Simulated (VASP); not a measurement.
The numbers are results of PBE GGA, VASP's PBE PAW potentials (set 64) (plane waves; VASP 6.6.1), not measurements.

Input for VASP

File POSCAR:
```
GaCuSe2
1
   -2.7503850000     2.7503850000     5.4540660000
    2.7503850000    -2.7503850000     5.4540660000
    2.7503850000     2.7503850000    -5.4540660000
Ga Cu Se
2 2 4
Direct
  0.2500000000   0.7500000000   0.5000000000
  0.5000000000   0.5000000000   0.0000000000
  0.7500000000   0.2500000000   0.5000000000
  0.0000000000   0.0000000000   0.0000000000
  0.1212200000   0.1250000000   0.4962200000
  0.8750000000   0.3712200000   0.9962200000
  0.6287800000   0.6250000000   0.5037800000
  0.3750000000   0.8787800000   0.0037800000
```

KPOINTS:
```
Automatic mesh
0
Gamma
4 4 4
0 0 0
```

INCAR:
```
# general
SYSTEM   =  GaCuSe2
PREC     =  Accurate
ENCUT    =  210   # plane-wave cut-off (eV)
LREAL    =  F   # projection in real space or not
LASPH    =  T

# electronic loop
EDIFF    =  1E-6   # SCF stop (eV)
NELM     =  100   # most electronic steps
ALGO     =  Normal   # blocked Davidson
LMAXMIX  =  4   # l cut-off of mixed one-centre charges

# smearing
ISMEAR   =  -1   # Fermi-Dirac
SIGMA    =  0.136

# functional
GGA      =  PE   # PBE

# ions
ISIF     =  2

# output
LWAVE    =  F
LCHARG   =  F
```

POTCAR, in this order: Ga_d Cu Se (PBE.64 set). Program: vasp_std.

The run wrote:

OSZICAR:
```
       N       E                     dE             d eps       ncg     rms          rms(c)
DAV:   1     0.468624410163E+03    0.46862E+03   -0.19663E+04  1126   0.111E+03
DAV:   2     0.294061475522E+02   -0.43922E+03   -0.42723E+03  1169   0.336E+02
DAV:   3    -0.278768535349E+02   -0.57283E+02   -0.56072E+02  1420   0.118E+02
DAV:   4    -0.306903763257E+02   -0.28135E+01   -0.27891E+01  1444   0.271E+01
DAV:   5    -0.307915867877E+02   -0.10121E+00   -0.10096E+00  1481   0.491E+00    0.147E+01
DAV:   6    -0.308196260976E+02   -0.28039E-01   -0.50882E+01  1459   0.787E+01    0.101E+01
DAV:   7    -0.283443768874E+02    0.24752E+01   -0.99725E+00  1345   0.507E+01    0.448E+00
DAV:   8    -0.285366972903E+02   -0.19232E+00   -0.48707E+00  1665   0.211E+01    0.324E+00
DAV:   9    -0.284246172350E+02    0.11208E+00   -0.11443E+00  1416   0.124E+01    0.560E-01
DAV:  10    -0.284322818350E+02   -0.76646E-02   -0.78882E-02  1404   0.344E+00    0.471E-01
DAV:  11    -0.284291956607E+02    0.30862E-02   -0.38963E-02  1512   0.273E+00    0.139E-01
DAV:  12    -0.284294017003E+02   -0.20604E-03   -0.63076E-03  1484   0.798E-01    0.381E-02
DAV:  13    -0.284294393547E+02   -0.37654E-04   -0.72028E-04  1493   0.186E-01    0.380E-02
DAV:  14    -0.284294202703E+02    0.19084E-04   -0.27859E-04  1388   0.218E-01    0.127E-02
DAV:  15    -0.284294207518E+02   -0.48151E-06   -0.38637E-05  1325   0.616E-02    0.299E-03
DAV:  16    -0.284294217849E+02   -0.10331E-05   -0.37025E-06  1140   0.108E-02    0.148E-03
DAV:  17    -0.284294220014E+02   -0.21655E-06   -0.55721E-07   733   0.991E-03
   1 F= -.28429422E+02 E0= -.28424829E+02  d E =-.918606E-02
```

OUTCAR:
```
------------------------ aborting loop because EDIFF is reached ----------------------------------------
  FORCE on cell =-STRESS in cart. coord.  units (eV):
  Direction    XX          YY          ZZ          XY          YZ          ZX
  --------------------------------------------------------------------------------------
  Total      -33.2241929    -33.2241929    -32.6507570      0.0000000      0.0000000      0.0000000
  in kB     -322.5504557   -322.5504557   -316.9833674      0.0000000      0.0000000      0.0000000
  external PRESSURE =    -320.6947596 kB  Pullay stress =       0.0000000 kB
  volume of cell :      165.03
      direct lattice vectors                 reciprocal lattice vectors
    -2.750385000  2.750385000  5.454066000     0.000000000  0.181792731  0.091674725
     2.750385000 -2.750385000  5.454066000     0.181792731  0.000000000  0.091674725
     2.750385000  2.750385000 -5.454066000     0.181792731  0.181792731  0.000000000
 POSITION                                       TOTAL-FORCE (eV/Angst)
 -----------------------------------------------------------------------------------
      2.75039     -0.00000      2.72703         0.000000      0.000000     -0.000000
      0.00000      0.00000      5.45407        -0.000000      0.000000     -0.000000
     -0.00000      2.75039      2.72703         0.000000      0.000000      0.000000
      0.00000      0.00000      0.00000        -0.000000      0.000000      0.000000
      1.37519      1.35440     -1.36352        -0.000000     -0.150576      0.000000
      1.35440      4.12558      1.36352        -0.150576      0.000000      0.000000
      1.37519      1.39599      4.09055         0.000000      0.150576     -0.000000
      1.39599     -1.37519      6.81758         0.150576      0.000000     -0.000000
 -----------------------------------------------------------------------------------
    total drift:                               -0.000035     -0.000035     -0.000030
  FREE ENERGIE OF THE ION-ELECTRON SYSTEM (eV)
  ---------------------------------------------------
  free  energy   TOTEN  =       -28.4294220014 eV

  energy  without entropy=      -28.4202359378  energy(sigma->0) =      -28.42482897
```
(Selected blocks of OUTCAR.)

At this cut-off the large negative pressure is mostly Pulay error, not a real pull of the crystal to shrink; it would make relaxed volumes too low.

The structure is the chalcopyrite one of a computed database's GaCuSe2 entry, with the cell scaled, so it isn't the equilibrium cell; how it stands against other phases isn't given here. The cell was not relaxed at this level. The run is one of a series of settings (ENCUT = 210 against the base run), some of them coarse on purpose.
